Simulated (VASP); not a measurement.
These are LDA (Ceperley-Alder, Perdew-Zunger), VASP's LDA PAW potentials (set 64) (plane waves; VASP) values and carry that method's errors.

VASP input:

### KPOINTS
```
Regular mesh
0
Gamma
  13 13 4
```

**POSCAR**
```
C
1.0
  2.4476901614   0.0000000000   0.0000000000
 -1.2238450807   2.1197620374   0.0000000000
  0.0000000000   0.0000000000   6.6003321122
C
4
Direct
  0.0000000000   0.0000000000   0.2500000000
  0.0000000000   0.0000000000   0.7500000000
  0.3333330000   0.6666670000   0.2500000000
  0.6666670000   0.3333330000   0.7500000000
```

**INCAR**
```
ALGO=Normal
EDIFF=1E-6
EDIFFG=-0.02
ENCUT=520
IBRION=2
ISIF=3
ISMEAR=1
LASPH=.True.
LCHARG=.False.
LREAL=.False.
LWAVE=.False.
NELM=100
NSW=60
PREC=Accurate
SIGMA=0.1
SYSTEM=C
```

POTCAR, in this order: C (LDA.64 set). Program: vasp_std.

Output

**OSZICAR**
```
       N       E                     dE             d eps       ncg     rms          rms(c)
DAV:   1     0.443384119874E+02    0.44338E+02   -0.83612E+03  1512   0.123E+03
DAV:   2    -0.394194278514E+02   -0.83758E+02   -0.76639E+02  2088   0.232E+02
DAV:   3    -0.432535569152E+02   -0.38341E+01   -0.38005E+01  1916   0.500E+01
DAV:   4    -0.433067627958E+02   -0.53206E-01   -0.53111E-01  1884   0.681E+00
DAV:   5    -0.433080446294E+02   -0.12818E-02   -0.12811E-02  1900   0.995E-01    0.940E+00
DAV:   6    -0.411210616202E+02    0.21870E+01   -0.22576E+00  1776   0.104E+01    0.536E+00
DAV:   7    -0.404481745266E+02    0.67289E+00   -0.23003E+00  1776   0.106E+01    0.141E+00
DAV:   8    -0.404497105762E+02   -0.15360E-02   -0.80385E-02  1736   0.199E+00    0.152E-01
DAV:   9    -0.404490730942E+02    0.63748E-03   -0.21047E-03  1876   0.368E-01    0.662E-02
DAV:  10    -0.404490647690E+02    0.83251E-05   -0.14753E-04  1936   0.934E-02    0.340E-02
DAV:  11    -0.404490631464E+02    0.16226E-05   -0.34208E-06  1836   0.167E-02    0.157E-03
DAV:  12    -0.404490631083E+02    0.38109E-07   -0.26470E-07  1356   0.413E-03
   1 F= -.40449063E+02 E0= -.40449091E+02  d E =-.404491E+02
```

### OUTCAR
```
------------------------ aborting loop because EDIFF is reached ----------------------------------------
  FORCE on cell =-STRESS in cart. coord.  units (eV):
  Direction    XX          YY          ZZ          XY          YZ          ZX
  --------------------------------------------------------------------------------------
  Total       -0.0576407     -0.0576407      0.0519246     -0.0000000      0.0000000      0.0000000
  in kB       -2.6966848     -2.6966852      2.4292608     -0.0000000      0.0000000      0.0000000
  external PRESSURE =      -0.9880364 kB  Pullay stress =       0.0000000 kB
  volume of cell :       34.25
      direct lattice vectors                 reciprocal lattice vectors
     2.447690161  0.000000000  0.000000000     0.408548441  0.235875533  0.000000000
    -1.223845081  2.119762037  0.000000000     0.000000000  0.471751066  0.000000000
     0.000000000  0.000000000  6.600332112     0.000000000  0.000000000  0.151507528
 POSITION                                       TOTAL-FORCE (eV/Angst)
 -----------------------------------------------------------------------------------
      0.00000      0.00000      1.65008        -0.000000      0.000000     -0.000000
      0.00000      0.00000      4.95025         0.000000     -0.000000     -0.000000
     -0.00000      1.41318      1.65008        -0.000000     -0.000000      0.000000
      1.22385      0.70659      4.95025        -0.000000      0.000000      0.000000
 -----------------------------------------------------------------------------------
    total drift:                                0.000000     -0.000000      0.000000
  FREE ENERGIE OF THE ION-ELECTRON SYSTEM (eV)
  ---------------------------------------------------
  free  energy   TOTEN  =       -40.4490631083 eV

  energy  without entropy=      -40.4491469833  energy(sigma->0) =      -40.44909107

 reached required accuracy - stopping structural energy minimisation
```
(Selected blocks of OUTCAR.)

**OUTCAR**
```
 val. band max:        4.5297885476   @ k =   0.3077   0.3077   0.0000

 cond. band min:       5.2682056900   @ k =   0.3077   0.3077   0.0000


 Fermi energy:         4.6089898379

 k-point     1 :       0.0000    0.0000    0.0000
  band No.  band energies     occupation
      1     -14.7880      2.00000
      2     -14.4279      2.00000
      3      -3.9687      2.00000
      4      -1.7501      2.00000
      5       1.8353      2.00000
      6       1.8353      2.00000
      7       1.8566      2.00000
      8       1.8566      2.00000
      9       8.7851      0.00000
     10      13.2475      0.00000
     11      13.2823      0.00000
     12      13.3089      0.00000

 k-point     2 :       0.0769    0.0000    0.0000
  band No.  band energies     occupation
      1     -14.6458      2.00000
      2     -14.2886      2.00000
      3      -3.7934      2.00000
      4      -1.5872      2.00000
      5       1.2783      2.00000
      6       1.3151      2.00000
      7       1.5326      2.00000
      8       1.5641      2.00000
      9       8.9561      0.00000
     10      13.2991      0.00000
     11      13.3901      0.00000
     12      13.8654      0.00000

 k-point     3 :       0.1538    0.0000    0.0000
  band No.  band energies     occupation
      1     -14.2200      2.00000
      2     -13.8721      2.00000
      3      -3.2708      2.00000
      4      -1.1031      2.00000
      5      -0.1579      2.00000
      6      -0.0890      2.00000
      7       0.8079      2.00000
      8       0.8530      2.00000
      9       9.4712      0.00000
     10      13.2709      0.00000
     11      13.4564      0.00000
     12      14.4190      0.00000

 k-point     4 :       0.2308    0.0000    0.0000
  band No.  band energies     occupation
      1     -13.5147      2.00000
      2     -13.1823      2.00000
      3      -2.4112      2.00000
      4      -2.0559      2.00000
      5      -1.9491      2.00000
      6      -0.3149      2.00000
...
```

The structure comes from a computed database's C entry (P6_3/mmc); how it stands against other phases isn't given here. It was relaxed first, which changed the volume by -17 %. The start is the result of an earlier pass. This is AB-stacked graphite, a semimetal whose bands meet near K (1/3, 1/3, 0). The 13 × 13 mesh misses K, so the gap between the printed band edges is an artefact of the mesh.
